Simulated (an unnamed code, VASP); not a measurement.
# AlP (AlP, zinc blende, strained to GaP (110)) in two plane-wave programs

Aim: how closely do two programs agree when they are given the same cell, functional and k mesh? The cell is generated by rule, not measured, and may not be a known phase. The cell is taken from a series of runs on this material, whose earlier steps may have relaxed, scaled, displaced or heated it; both programs get it as it stands.

Method: plane waves, with VASP 6.6.1 beside it; HSE06, in the unnamed code.

The structure was built from a prototype and need not be the compound's stable phase.

**1. Set-up**

The structure is orthorhombic, space group Imm2 (No. 44). Conventional cell: a = 3.854 Å, b = 3.877 Å, c = 5.451 Å, α = 90.00°, β = 90.00°, γ = 90.00°. Al has 4 P at 2.36 to 2.37 Å nearest. Nearest to P lie 4 Al at 2.36 to 2.37 Å. Farther neighbours are not listed.

Coordinates:

```xyz
4
Lattice="3.8544 0.0000 0.0000 0.0000 5.4510 0.0000 0.0000 0.0000 3.8767" Properties=species:S:1:pos:R:3 pbc="T T T"
Al    0.0000    0.0021    0.0000
Al    1.9272    2.7276    1.9383
P     1.9272    4.0861    0.0000
P     0.0000    1.3606    1.9383
```

**2. VASP: single point, HSE06**

A single point takes one fixed geometry, so differences don't come from the geometry; what else differs is listed under the comparison.

Lines of VASP's logs that name or quote its potential files are left out.

The run reads the wave functions of an earlier VASP run, which isn't shown here.

The input, INCAR:

```
SYSTEM = AlP
PREC = Accurate
ENCUT = 400
EDIFF = 1E-06
NELM = 100
ISMEAR = 0
SIGMA = 0.01
LREAL = .FALSE.
ALGO = Normal
LHFCALC = .TRUE.
AEXX = 0.25
GGA = PE
HFSCREEN = 0.208
LASPH = .TRUE.
NBANDS = 14
PRECFOCK = Fast
LORBIT = 11
LWAVE = .FALSE.
LCHARG = .FALSE.
KPAR = 8
ISIF = 2
```

The input, POSCAR:

```
AlP
1.0
    3.8544390642      0.0000000000      0.0000000000
    0.0000000000      5.4510000000      0.0000000000
    0.0000000000      0.0000000000      3.8766920147
Al P
2 2
Direct
    0.0000000000      0.0003915802      0.0000000000
    0.5000000000      0.5003915802      0.5000000000
    0.5000000000      0.7496084198      0.0000000000
    0.0000000000      0.2496084198      0.5000000000
```

The input, KPOINTS:

```
Automatic mesh
0
Gamma
6 4 6
0 0 0
```

PAW data sets: Al and P (PBE family, release 64).

The run is started by

```console
> mpirun -np 8 vasp_std
```

Numbers of over 12 decimals in the logs are rounded to 6 here.

The program printed:

```text
[banner, memory and clock lines left out]
running    8 mpi-ranks, on    1 nodes
 distrk:  each k-point on    1 cores,    8 groups
 distr:  one band on    1 cores,    1 groups

 POSCAR found type information on POSCAR AlP
 POSCAR found :  2 types and       4 ions
|                                                                             |
|           W    W    AA    RRRRR   N    N  II  N    N   GGGG   !!!           |
|           W    W   A  A   R    R  NN   N  II  NN   N  G    G  !!!           |
|           W    W  A    A  R    R  N N  N  II  N N  N  G       !!!           |
|           W WW W  AAAAAA  RRRRR   N  N N  II  N  N N  G  GGG   !            |
|           WW  WW  A    A  R   R   N   NN  II  N   NN  G    G                |
|           W    W  A    A  R    R  N    N  II  N    N   GGGG   !!!           |
|                                                                             |
|     For optimal performance we recommend to set                             |
|       NCORE = 2 up to number-of-cores-per-socket                            |
|     NCORE specifies how many cores store one orbital (NPAR=cpu/NCORE).      |
|     This setting can greatly improve the performance of VASP for DFT.       |
|     The default, NCORE=1 might be grossly inefficient on modern             |
|     multi-core architectures or massively parallel machines. Do your        |
|     Unfortunately you need to use the default for GW and RPA                |
|     calculations (for HF NCORE is supported but not extensively tested      |
|     yet).                                                                   |
|                                                                             |

 LDA part: xc-table for (Slater+PW92), standard interpolation
 found WAVECAR, reading the header
 POSCAR, INCAR and KPOINTS ok, starting setup
 FFT: planning ... GRIDC
 FFT: planning ... GRID_SOFT
 FFT: planning ... GRID
 reading WAVECAR
 the WAVECAR file was read successfully
 initial charge from wavefunction
 entering main loop
       N       E                     dE             d eps       ncg     rms          rms(c)
DAV:   1    -0.240001382345E+02   -0.24000E+02   -0.92484E-01  1888   0.534E+00    0.124E+01
DAV:   2    -0.240060784096E+02   -0.59402E-02   -0.17889E-02  1518   0.800E-01    0.807E+00
DAV:   3    -0.240050333743E+02    0.10450E-02   -0.50793E-04  1640   0.159E-01    0.486E+00
DAV:   4    -0.240046001972E+02    0.43318E-03   -0.86588E-05  1584   0.595E-02    0.288E+00
DAV:   5    -0.240044527338E+02    0.14746E-03   -0.34080E-05  1572   0.341E-02    0.168E+00
DAV:   6    -0.240044010901E+02    0.51644E-04   -0.12490E-05  1778   0.209E-02    0.956E-01
DAV:   7    -0.240043838056E+02    0.17284E-04   -0.39585E-06  1506   0.124E-02    0.547E-01
DAV:   8    -0.240043780879E+02    0.57177E-05   -0.11751E-06   906   0.737E-03    0.321E-01
DAV:   9    -0.240043761931E+02    0.18949E-05   -0.86287E-07   828   0.642E-03    0.180E-01
DAV:  10    -0.240043757964E+02    0.39668E-06   -0.29209E-07   774   0.407E-03
   1 F= -.24004376E+02 E0= -.24004376E+02  d E =-.152451E-11
```

From OUTCAR (step 2):

```text
ion  position               nearest neighbor table
   1  0.000  0.000  0.000-   3 2.36   3 2.36   4 2.37   4 2.37
   2  0.500  0.500  0.500-   4 2.36   4 2.36   3 2.37   3 2.37
   3  0.500  0.750  0.000-   1 2.36   1 2.36   2 2.37   2 2.37
   4  0.000  0.250  0.500-   2 2.36   2 2.36   1 2.37   1 2.37

  LATTYP: Found a simple orthorhombic cell.
 ALAT       =     3.8544390642
 B/A-ratio  =     1.0057733305
 C/A-ratio  =     1.4142135624

 Subroutine GETGRP returns: Found  4 space group operations
 (whereof  4 operations were pure point group operations)

The static configuration has the point symmetry C_2v.

 Found     48 irreducible k-points:

   k-points           NKPTS =     48   k-points in BZ     NKDIM =    144   number of bands    NBANDS=     14

   dimension x,y,z NGX =    28 NGY =   36 NGZ =   28
   dimension x,y,z NGXF=    56 NGYF=   72 NGZF=   56

   ENCUT  =  400.0 eV  29.40 Ry    5.42 a.u.   6.29  8.89  6.32*2*pi/ulx,y,z

   NELECT =      16.0000    total number of electrons

 k-points in reciprocal lattice and weights: Automatic mesh
   0.00000000  0.00000000  0.00000000       0.007
   0.16666667  0.00000000  0.00000000       0.014
   0.33333333  0.00000000  0.00000000       0.014
   0.50000000  0.00000000  0.00000000       0.007
   0.00000000  0.25000000  0.00000000       0.014
   0.16666667  0.25000000  0.00000000       0.028
   0.33333333  0.25000000  0.00000000       0.028
   0.50000000  0.25000000  0.00000000       0.014
   0.00000000  0.50000000  0.00000000       0.007
[...]
0.33333333  0.50000000  0.50000000       0.014
   0.50000000  0.50000000  0.50000000       0.007

  exchange ACFDT corr.  =         0.00000000  see jH, gK, PRB 81, 115126

 average (electrostatic) potential at core
       1 -71.1324       2 -71.1324       3 -79.0625       4 -79.0625

 E-fermi :   4.1558

 k-point     1 :       0.0000    0.0000    0.0000
  band No.  band energies     occupation
    ...
      4       1.7262      2.00000
      5       1.7979      2.00000
      6       4.0678      2.00000
      7       4.1068      2.00000
      8       4.1145      2.00000
      9       6.3533      0.00000
     10       7.3113      0.00000
     11       8.3095      0.00000
     12       9.5484      0.00000
     13       9.5875      0.00000
    ...

 k-point     2 :       0.1667    0.0000    0.0000
  band No.  band energies     occupation
    ...
      4       0.8722      2.00000
      5       1.9160      2.00000
      6       2.7761      2.00000
      7       3.5981      2.00000
      8       4.0086      2.00000
      9       6.8838      0.00000
     10       8.7261      0.00000
     11       8.9828      0.00000
     12       9.5905      0.00000
     13       9.7671      0.00000
    ...

 k-point     3 :       0.3333    0.0000    0.0000
  band No.  band energies     occupation
    ...
      4       0.2551      2.00000
      5       0.7887      2.00000
      6       2.3644      2.00000
      7       2.4395      2.00000
      8       3.7276      2.00000
      9       7.6624      0.00000
     10       9.3566      0.00000
     11      10.0295      0.00000
     12      10.3802      0.00000
     13      11.2877      0.00000
    ...

  Total        0.4262135      0.2844000      0.0235523      0.0000000      0.0000000      0.0000000
  in kB        8.3837648      5.5942445      0.4632822      0.0000000      0.0000000      0.0000000
  external PRESSURE =       4.8137638 kB  Pullay stress =       0.0000000 kB

  energy-cutoff  :      400.00
  volume of cell :       81.45
      direct lattice vectors                 reciprocal lattice vectors
     3.854439064  0.000000000  0.000000000     0.259441123  0.000000000  0.000000000
     0.000000000  5.451000000  0.000000000     0.000000000  0.183452578  0.000000000
     0.000000000  0.000000000  3.876692015     0.000000000  0.000000000  0.257951882

 POSITION                                       TOTAL-FORCE (eV/Angst)
 -----------------------------------------------------------------------------------
      0.00000      0.00213      0.00000         0.000000      0.003890      0.000000
      1.92722      2.72763      1.93835         0.000000      0.003890      0.000000
      1.92722      4.08612      0.00000         0.000000     -0.003890     -0.000000
      0.00000      1.36062      1.93835        -0.000000     -0.003890     -0.000000
 -----------------------------------------------------------------------------------
    total drift:                                0.000000      0.000065      0.000000

  FREE ENERGIE OF THE ION-ELECTRON SYSTEM (eV)
  ---------------------------------------------------
  free  energy   TOTEN  =       -24.0043757964 eV

  energy  without entropy=      -24.0043757964  energy(sigma->0) =      -24.00437580

 total charge
# of ion       s       p       d       tot
------------------------------------------
    1        0.450   0.401   0.000   0.851
    2        0.450   0.401   0.000   0.851
    3        1.006   1.613   0.000   2.619
    4        1.006   1.613   0.000   2.619
--------------------------------------------------
tot          2.912   4.028   0.000   6.940

[... 3 further parts left out ...]
```

The run ends at a pressure of 0.48 GPa, with forces up to 0.0039 eV/Å.

**3. The unnamed code: single point, HSE06**

The unnamed code runs on its default PAW (the set named soft_2) files.

The same cell, functional and mesh now go to the unnamed code, which takes its cutoff from its data sets.

The input, input.yaml:

```yaml
crystal:
  lattice:
    - [3.8544390642, 0.0, 0.0]
    - [0.0, 5.451, 0.0]
    - [0.0, 0.0, 3.8766920147]
  atoms:
    - { symbol: Al, position: [0.0, 0.0003915802, 0.0] }
    - { symbol: P, position: [0.5, 0.7496084198, 0.0] }
    - { symbol: Al, position: [0.5, 0.5003915802, 0.5] }
    - { symbol: P, position: [0.0, 0.2496084198, 0.5] }
hamiltonian:
  xc: hse06
  pseudopotentials: { kind: paw, frozen_core: stored }
kpoints:
  mp_grid: { grid: [6, 4, 6] }
scf:
  occupations: { method: fixed }
  convergence: { dr2_threshold: 1.0e-09 }
output:
  eigenvalues: true
checkpoint:
  write: h2.a.run
  compress: false
  write_wavefunctions: false
```

The run is started by

```console
> dft run input.yaml --threads 4 --pin off --max-ram 16384MiB --backend cpu --events-out ev --progress --plain --runs-dir out
```

The program printed:

```text
Engine: dft, aarch64-unknown-linux-gnu
Pseudopotentials: kind: paw
Pseudopotential: Al, paw, valence charge 3, recommended cutoff 420 eV (normal), Al.paw
Pseudopotential: P, paw, valence charge 5, recommended cutoff 420 eV (normal), P.paw
Functional definition: HSE06
  parameter a = 0.25
  parameter omega = 0.11/bohr
  exchange = pbe_x - a*pbe_x_sr(omega) + a*exact_x_sr(omega)
  correlation = pbe_c
davidson cushion auto → on  (no smearing: the cushion is to keep the highest requested band from converging to the state above it; pin scf.eigensolver.cushion to override)
Crystal: 4 atoms, lattice volume = 81.451 Å³
Basis set: ecut = 420 eV, 1587 PW (Γ)
Bands: 12, of which v1, the nominal top of the filled ones, is band 8 counted from 1 (7 counted from 0)
Symmetry: 8 space group operations
Space group: Imm2 (ITA 44), of the structure as read, at distance tolerance 4.3e-5 Å
k-points: 48 of 144 (time reversal used)
Non-local potential: Al, projectors of the file, l = 0: 2, l = 1: 2, l = 2: 1
Non-local potential: P, projectors of the file, l = 0: 2, l = 1: 2, l = 2: 2
PAW form: soft (Blöchl's): semilocal exchange-correlation on the pseudo side does not see the compensation charge
PAW frozen core: Al, as the file was generated: the input asks for it (`frozen_core: stored`)
PAW frozen core: P, as the file was generated: the input asks for it (`frozen_core: stored`)
PAW one-centre angular grid: Al, 110 points (default); XC on 64 Gauss nodes
PAW one-centre angular grid: P, 110 points (default); XC on 64 Gauss nodes
Initial density: superposition of atomic densities (neutral atoms: chi_scale 0, normalization atom), corrected by the library's trained network
Initial wavefunctions: pseudopotential atomic-orbital guess
Functional: x = pbe(κ = 0.804, μ = 0.219515), c = pbe(β = 0.066725), warm-up for x = pbe(κ = 0.804, μ = 0.219515) + 0.25 (exact − pbe) at short range (hse, ω = 0.207870 Å⁻¹), c = pbe(β = 0.066725); HSE06 as pw.x's `hse` composes it (authors' and Libxc's form: `xc: wpbeh`)
SCF iter   1: F=—  HF=-2588.867805 eV  |F-HF|=—  |Δ(HF+E_count)|=         —  Δρ=1.26e-3  dr2=2.11e-3  ethr=1.77e-3  ⟨swp⟩=8.6  Hψ=3563  notcnv=0
preconditioner: auto → none  [insulator: Δε(μ)=1.538 eV  Ē_g=8.502 eV  n_scr=14 (ndim 8)  ℏωp=16.5 eV  f_vac=0.000]
iter 2 solved again at ethr=4.02e-7 eV; its pass at ethr=1.32e-5 eV (dr2=6.43e-5 eV) is discarded
SCF iter   2: F=-2588.868106 eV  HF=-2588.868002 eV  |F-HF|=1.04e-4  |Δ(HF+E_count)|=   1.97e-4  Δρ=3.53e-4  dr2=6.43e-5  ethr=4.02e-7  ⟨swp⟩=3.6  Hψ=3703  notcnv=0  defer=9
SCF 1 stopped early in 2 iterations: F = -2588.868106 eV  dr2 = 6.43e-5
  greatest PAW one-centre occupation: 0.780 electrons in one spin orbital (limit 2), on the P atom at site 3 (counted from 0), in its partial waves of l = 0
Initial density: handed on by an earlier stage of this run
Initial wavefunctions: those handed on with the density
Functional: x = pbe(κ = 0.804, μ = 0.219515) + 0.25 (exact − pbe) at short range (hse, ω = 0.207870 Å⁻¹), c = pbe(β = 0.066725); HSE06 as pw.x's `hse` composes it (authors' and Libxc's form: `xc: wpbeh`)
Exchange kernel: α = 0.2500, screened, ω = 0.2079 Å⁻¹, Wigner–Seitz truncation, v(0) = 1046.5679 eV·Å³, q-mesh 6×4×6, nearest image of the exchange supercell L = 21.80 Å, pair-density grid 18×24×18, without the augmentation charges, whose exchange is taken in its separable form by FFT convolution over the k-point mesh (sized by the pseudopotential files, 25×40×25 at the most), smooth part of the exact exchange by density-matrix convolution
Frozen-core exchange: fock
SCF iter   1: F=—  HF=-2590.894109 eV  |F-HF|=—  |Δ(HF+E_count)|=         —  Δρ=2.23e-3  dr2=3.61e-3  ethr=4.02e-6  ⟨swp⟩=7.2  Hψ=3314  notcnv=0
preconditioner: auto → none  [insulator: Δε(μ)=2.210 eV  Ē_g=9.828 eV  n_scr=14 (ndim 8)  ℏωp=16.5 eV  f_vac=0.000]
SCF iter   2: F=—  HF=-2590.892457 eV  |F-HF|=—  |Δ(HF+E_count)|=   1.65e-3  Δρ=1.04e-3  dr2=1.03e-3  ethr=4.02e-6  ⟨swp⟩=3.5  Hψ=1856  notcnv=0
SCF iter   3: F=—  HF=-2590.896888 eV  |F-HF|=—  |Δ(HF+E_count)|=   4.43e-3  Δρ=4.60e-4  dr2=1.74e-4  ethr=3.67e-6  ⟨swp⟩=3.8  Hψ=1975  notcnv=0  defer=2
SCF iter   4: F=—  HF=-2590.896831 eV  |F-HF|=—  |Δ(HF+E_count)|=   5.75e-5  Δρ=5.89e-5  dr2=1.29e-5  ethr=1.01e-6  ⟨swp⟩=2.2  Hψ=1362  notcnv=0
SCF iter   5: F=-2590.896934 eV  HF=-2590.896936 eV  |F-HF|=2.07e-6  |Δ(HF+E_count)|=   1.06e-4  Δρ=7.74e-5  dr2=4.73e-6  ethr=1.36e-8  ⟨swp⟩=4.6  Hψ=2481  notcnv=0  defer=8
SCF 2 stopped early in 5 iterations: F = -2590.896934 eV  dr2 = 4.73e-6
  greatest PAW one-centre occupation: 0.776 electrons in one spin orbital (limit 2), on the P atom at site 3 (counted from 0), in its partial waves of l = 0
hybrid outer 1: dexx = +5.529e-3 eV, tail = 1.25e-5 eV
Exchange kernel: α = 0.2500, screened, ω = 0.2079 Å⁻¹, Wigner–Seitz truncation, v(0) = 1046.5679 eV·Å³, q-mesh 6×4×6, nearest image of the exchange supercell L = 21.80 Å, pair-density grid 18×24×18, without the augmentation charges, whose exchange is taken in its separable form by FFT convolution over the k-point mesh (sized by the pseudopotential files, 25×40×25 at the most), smooth part of the exact exchange by density-matrix convolution
Frozen-core exchange: fock
SCF iter   1: F=—  HF=-2590.896958 eV  |F-HF|=—  |Δ(HF+E_count)|=         —  Δρ=1.95e-5  dr2=3.33e-7  ethr=3.89e-7  ⟨swp⟩=2.3  Hψ=1366  notcnv=0
preconditioner: auto → none  [insulator: Δε(μ)=2.242 eV  Ē_g=9.838 eV  n_scr=14 (ndim 8)  ℏωp=16.5 eV  f_vac=0.000]
iter 2 solved again at ethr=7.31e-11 eV; its pass at ethr=2.03e-9 eV (dr2=1.17e-8 eV) is discarded
SCF iter   2: F=—  HF=-2590.896958 eV  |F-HF|=—  |Δ(HF+E_count)|=   3.66e-8  Δρ=4.51e-6  dr2=2.37e-8  ethr=7.31e-11  ⟨swp⟩=2.4  Hψ=3490  notcnv=0  defer=1
SCF iter   3: F=-2590.896958 eV  HF=-2590.896958 eV  |F-HF|=1.57e-10  |Δ(HF+E_count)|=   6.27e-8  Δρ=1.24e-6  dr2=6.10e-10  ethr=7.31e-11  ⟨swp⟩=4.6  Hψ=2115  notcnv=0  defer=20
SCF 3 converged in 3 iterations: F = -2590.896958 eV  dr2 = 6.10e-10
hybrid outer 2: dexx = +9.342e-8 eV, tail = 2.03e-9 eV, Δε = 1.87e-3 eV (about 4.79e-5 eV left of the loop's levels)
the search or the solves at the SCF's close seem to have found levels that the self-consistency loop had missed (the run counts 1). By its estimate they hold under 1e-12 electrons; where the run keeps them, the occupations were computed again with them
hybrid SCF converged: 2 outer / 8 inner (+2 warm-up), last move |dexx| = 9.34e-8 eV, tail = 2.03e-9 eV
Stability not checked: this state was not tested for a lower state beside it, because the functional holds exact exchange (a hybrid, or Hartree-Fock), whose exchange loop this test does not read (fock_operator; see scf.lower_state_search)
Free energy (F): -2590.896958 eV
Frozen-core exchange: fock
Harris-Foulkes:  -2590.896958 eV  (|F-HF|=1.57e-10)
Internal energy: -2590.896958 eV  (E = F + TS)
E sigma→0 (E₀):  -2590.896958 eV
Fermi energy:    4.570607 eV
--- Per-component energies (eV) ---
  E_band       = -5.382550
  E_kinetic    = 188.039402
  E_local      = -163.648934  (includes V_loc(G=0)·N_el)
  E_nonlocal   = 87.716393
  E_hartree    = 50.202623
  E_xc         = -166.097907
  E_vxc        = -147.260885  (∫ρ·V_xc dr)
  E_exx        = -23.744220  (= α·E_x^exact, valence–valence)
  E_paw        = -2088.926864  (= ΣΔE_a)
  E_vpaw       = -23.145332  (= ΣTr[D̂ρ^β])
  E_aug_tail   = 0.000002  (compensation charges beyond the density's cutoff)
  E_ewald      = -474.437455
  E_smearing   = -0.000000  (= −TS)
  E_closure    = -0.000000  (closes the sum)
  Σ components = -2590.896958   (vs F -2590.896958, Δ=0.00e0)
--- Band table (eV; the first three rows and the last of 48) ---
  k-point 0: bands = [... 4 lower, 2.2648, 4.5241, 4.5630, 4.5706, 6.8126, 7.7791, 8.7806, 10.0212]
  k-point 1: bands = [... 4 lower, 2.4507, 3.2048, 4.0454, 4.5093, 7.4083, 9.0915, 9.5423, 10.0304]
  k-point 2: bands = [... 4 lower, 1.2441, 2.8094, 2.9633, 4.2278, 8.1910, 9.8942, 10.5273, 10.9069]
  k-point 47: bands = [... 4 lower, 1.0941, 1.0941, 1.5153, 1.5153, 9.7217, 9.7217, 11.6102, 11.6102]
```

Run time: 16 s. Hardware: 4 threads of Arm Neoverse V2, shared host; peak memory 2.5 GiB.

**4. Differences**

Known differences besides the potentials themselves: exact exchange at q = 0 is treated differently, which shows on coarse meshes; fixed occupations in the unnamed code, narrow Gaussian smearing in VASP; the cutoff is 420 eV in the unnamed code and 400 eV in VASP; VASP takes a coarser grid for exact exchange (PRECFOCK = Fast). Total energies have different zeros and are not compared.

Compared:

| quantity | unnamed code | VASP | difference |
| --- | --- | --- | --- |
| gap on the k mesh (eV) | 2.242 | 2.239 | +0.003 |

A gap on the mesh is an upper bound, since the band edges may lie between its points.

**5. Outcome**

```yaml
difference_in_gap_on_the_k_mesh_single_point_hse06: 0.0032 eV
```

**Reading.** The difference in gap on the k mesh is 0.0032 eV (single point, HSE06), within the 0.08 eV picked in this series as the mark of a large difference. How closely two codes agree says nothing of how well the functional describes the real material.

[Lines on the potential files, build, host, timing and source positions are cut from VASP's logs without a mark.]

[Logs are printed without paths, hosts, clocks, repeated set-up lines and the standing remarks that a program may print on its own settings, such as how far it seeks lower states.]

[Hosts, paths, dates, database ids (printed as entryN), source tags and the programs' standing remarks are cut or masked in the printed files.]

[VASP runs that did not converge can be left out without a line of their own.]
